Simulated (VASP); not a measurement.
Method: PBEsol GGA, VASP's PBE PAW potentials (set 64) (plane waves; VASP).

VASP input:

### KPOINTS
```
Regular mesh
0
Gamma
 14 14 14
```

File POSCAR:
```
Ag
1
    0.0000000000     2.0450000000     2.0450000000
    2.0450000000     0.0000000000     2.0450000000
    2.0450000000     2.0450000000     0.0000000000
Ag
1
Direct
  0.0000000000   0.0000000000   0.0000000000
```

INCAR:
```
ALGO = Normal
EDIFF = 1E-6
EDIFFG = -0.01
ENCUT = 480
GGA = PS
IBRION = 2
ISIF = 3
ISMEAR = 1
LASPH = .True.
LCHARG = .False.
LMAXMIX = 4
LREAL = .False.
LWAVE = .False.
NELM = 100
NSW = 60
PREC = Accurate
SIGMA = 0.1
SYSTEM = Ag
```

POTCAR, in this order: Ag (PBE.64 set). Program: vasp_std.

Output

### OUTCAR
```
 ion  position               nearest neighbor table
   1  0.000  0.000  0.000-
  LATTYP: Found a face centered cubic cell.
 ALAT       =     4.0900000000
 Subroutine PRICEL returns:
 Original cell was already a primitive cell.
 Subroutine GETGRP returns: Found 48 space group operations
The static configuration has the point symmetry O_h .
The dynamic configuration has the point symmetry O_h .
 Subroutine INISYM returns: Found 48 space group operations
 Subroutine IBZKPT returns following result:
 Found    104 irreducible k-points:

 Following reciprocal coordinates:
            Coordinates               Weight
  0.000000  0.000000  0.000000      1.000000
  0.071429  0.000000  0.000000      8.000000
  0.142857  0.000000  0.000000      8.000000
  0.214286  0.000000  0.000000      8.000000
  0.285714  0.000000  0.000000      8.000000
  0.357143  0.000000  0.000000      8.000000
  0.428571  0.000000  0.000000      8.000000
  0.500000  0.000000  0.000000      4.000000
  0.071429  0.071429  0.000000      6.000000
  0.142857  0.071429  0.000000     24.000000
...
```

### OSZICAR
```
       N       E                     dE             d eps       ncg     rms          rms(c)
DAV:   1     0.420833381782E+02    0.42083E+02   -0.55436E+03  1952   0.104E+03
DAV:   2    -0.330089043521E+01   -0.45384E+02   -0.43152E+02  1922   0.200E+02
DAV:   3    -0.365364351698E+01   -0.35275E+00   -0.35269E+00  2286   0.217E+01
DAV:   4    -0.365437150787E+01   -0.72799E-03   -0.72798E-03  2115   0.892E-01
DAV:   5    -0.365437680936E+01   -0.53015E-05   -0.53027E-05  2117   0.681E-02    0.552E+00
DAV:   6    -0.331800660880E+01    0.33637E+00   -0.16491E+00  1903   0.138E+01    0.330E+00
DAV:   7    -0.330804839010E+01    0.99582E-02   -0.12341E-02  2007   0.119E+00    0.187E+00
DAV:   8    -0.330409506902E+01    0.39533E-02   -0.70405E-04  1910   0.248E-01    0.840E-02
DAV:   9    -0.330410171978E+01   -0.66508E-05   -0.78229E-06  2188   0.263E-02    0.131E-02
DAV:  10    -0.330410562874E+01   -0.39090E-05   -0.19485E-06  1994   0.161E-02    0.640E-03
DAV:  11    -0.330410540304E+01    0.22569E-06   -0.48539E-08   967   0.239E-03
   1 F= -.33041054E+01 E0= -.33040764E+01  d E =-.330411E+01
       N       E                     dE             d eps       ncg     rms          rms(c)
DAV:   1    -0.367769964920E+01   -0.37359E+00   -0.68364E+00  1897   0.319E+01    0.388E+00
DAV:   2    -0.331507264809E+01    0.36263E+00   -0.17651E+00  1889   0.143E+01    0.978E-01
DAV:   3    -0.330845434448E+01    0.66183E-02   -0.12865E-02  1940   0.113E+00    0.625E-01
DAV:   4    -0.330650741926E+01    0.19469E-02   -0.33064E-03  1960   0.477E-01    0.632E-02
DAV:   5    -0.330649450534E+01    0.12914E-04   -0.16714E-05  1984   0.427E-02    0.323E-02
DAV:   6    -0.330649870057E+01   -0.41952E-05   -0.13355E-06  2002   0.110E-02    0.404E-03
DAV:   7    -0.330649885843E+01   -0.15786E-06   -0.33844E-08  1025   0.191E-03
   2 F= -.33064989E+01 E0= -.33065688E+01  d E =-.239346E-02
       N       E                     dE             d eps       ncg     rms          rms(c)
DAV:   1    -0.336957734943E+01   -0.63079E-01   -0.11487E+00  1897   0.134E+01    0.159E+00
DAV:   2    -0.331092634111E+01    0.58651E-01   -0.25312E-01  1892   0.552E+00    0.536E-01
DAV:   3    -0.330944138296E+01    0.14850E-02   -0.36275E-03  1931   0.606E-01    0.352E-01
DAV:   4    -0.330905435738E+01    0.38703E-03   -0.49810E-04  1976   0.208E-01    0.123E-02
DAV:   5    -0.330905650978E+01   -0.21524E-05   -0.11980E-05  2020   0.328E-02    0.638E-03
DAV:   6    -0.330905727744E+01   -0.76766E-06   -0.77585E-07  1785   0.103E-02
   3 F= -.33090573E+01 E0= -.33091366E+01  d E =-.495187E-02
```

OUTCAR:
```
------------------------ aborting loop because EDIFF is reached ----------------------------------------
  FORCE on cell =-STRESS in cart. coord.  units (eV):
  Direction    XX          YY          ZZ          XY          YZ          ZX
  --------------------------------------------------------------------------------------
  Total       -0.0008897     -0.0008897     -0.0008897      0.0000000      0.0000000     -0.0000000
  in kB       -0.0857793     -0.0857793     -0.0857793      0.0000000      0.0000000     -0.0000000
  external PRESSURE =      -0.0857793 kB  Pullay stress =       0.0000000 kB
  volume of cell :       16.62
      direct lattice vectors                 reciprocal lattice vectors
     0.000000000  2.025425645  2.025425645    -0.246861691  0.246861691  0.246861691
     2.025425645  0.000000000  2.025425645     0.246861691 -0.246861691  0.246861691
     2.025425645  2.025425645  0.000000000     0.246861691  0.246861691 -0.246861691
 POSITION                                       TOTAL-FORCE (eV/Angst)
 -----------------------------------------------------------------------------------
      0.00000      0.00000      0.00000         0.000000      0.000000      0.000000
 -----------------------------------------------------------------------------------
    total drift:                               -0.000000      0.000000     -0.000000
  FREE ENERGIE OF THE ION-ELECTRON SYSTEM (eV)
  ---------------------------------------------------
  free  energy   TOTEN  =        -3.3090572774 eV

  energy  without entropy=       -3.3092951122  energy(sigma->0) =       -3.30913656

 reached required accuracy - stopping structural energy minimisation
```
(Selected blocks of OUTCAR.)

File CONTCAR:
```
Ag
   1.00000000000000
     0.0000000000000000    2.0254256447750318    2.0254256447750314
     2.0254256447750318    0.0000000000000000    2.0254256447750314
     2.0254256447750318    2.0254256447750318    0.0000000000000000
  Ag
     1
Direct
     0.0000000000000000    0.0000000000000000    0.0000000000000000
```

File OUTCAR:
```
 val. band max:        8.4001827412   @ k =   0.5000   0.0714   0.0000

 cond. band min:       8.5725100333   @ k =   0.5000   0.2143   0.0714


 Fermi energy:         8.5128361860

 k-point     1 :       0.0000    0.0000    0.0000
  band No.  band energies     occupation
      1       0.5704      2.00000
      2       3.7245      2.00000
      3       3.7245      2.00000
      4       3.7245      2.00000
      5       4.8199      2.00000
      6       4.8199      2.00000
      7      24.6316      0.00000
      8      28.3571      0.00000
      9      28.3571      0.00000

 k-point     2 :       0.0714    0.0000    0.0000
  band No.  band energies     occupation
      1       0.7329      2.00000
      2       3.6856      2.00000
      3       3.7703      2.00000
      4       3.7703      2.00000
      5       4.8023      2.00000
      6       4.8023      2.00000
      7      24.6667      0.00000
      8      27.0907      0.00000
      9      28.4368      0.00000

 k-point     3 :       0.1429    0.0000    0.0000
  band No.  band energies     occupation
      1       1.1882      2.00000
      2       3.6140      2.00000
      3       3.8760      2.00000
      4       3.8760      2.00000
      5       4.7817      2.00000
      6       4.7817      2.00000
      7      23.8174      0.00000
      8      25.6644      0.00000
      9      28.6092      0.00000

 k-point     4 :       0.2143    0.0000    0.0000
  band No.  band energies     occupation
      1       1.7788      2.00000
      2       3.6971      2.00000
      3       3.9437      2.00000
      4       3.9437      2.00000
      5       4.8532      2.00000
      6       4.8532      2.00000
      7      21.2802      0.00000
      8      25.4470      0.00000
      9      28.6548      0.00000

 k-point     5 :       0.2857    0.0000    0.0000
  band No.  band energies     occupation
      1       2.1204      2.00000
      2       3.9034      2.00000
      3       3.9034      2.00000
...
```

Energy and stress use the plane-wave basis of the starting cell.

The compound is Ag in the fcc structure. This run relaxes it. Symmetry was kept, so distortions that lower it aren't found.
